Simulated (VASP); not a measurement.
```xyz
2
Lattice="0.0000 2.1341 2.1341 2.1341 0.0000 2.1341 2.1341 2.1341 0.0000" Properties=species:S:1:pos:R:3 pbc="T T T"
Ti     0.0000     0.0000     0.0000
C      2.1341     2.1341     2.1341
```

These are PBEsol GGA, VASP's PBE PAW potentials (set 64) (plane waves; VASP 6.6.1) values and carry that method's errors. Numerical set-up: 620 eV cut-off, 15×15×15 Γ-centred mesh, first-order Methfessel-Paxton smearing of 0.10 eV, potentials Ti_sv C.

Problem. The starting cell is already compressed, with a calculated pressure of 4.9 GPa. The ions, cell shape and volume at an external pressure of 10.0 GPa are relaxed. Predict the relaxed structure.

Solution. 
```xyz
2
Lattice="0.0000 2.1220 2.1220 2.1220 0.0000 2.1220 2.1220 2.1220 0.0000" Properties=species:S:1:pos:R:3 pbc="T T T"
Ti     0.0000     0.0000     0.0000
C      2.1220     2.1220     2.1220
```
Space group Fm-3m (225), at a tolerance of 0.03 Å.

Problem. How do energy and volume change from the first to the last step?

Solution. The energy (σ→0) changes by +7.6 meV/atom and the volume by -1.7 %, in 3 ionic steps.

The compound is TiC in the rock salt structure. This run relaxes it under an external pressure of 10 GPa. Symmetry was kept, so distortions that lower it aren't found.
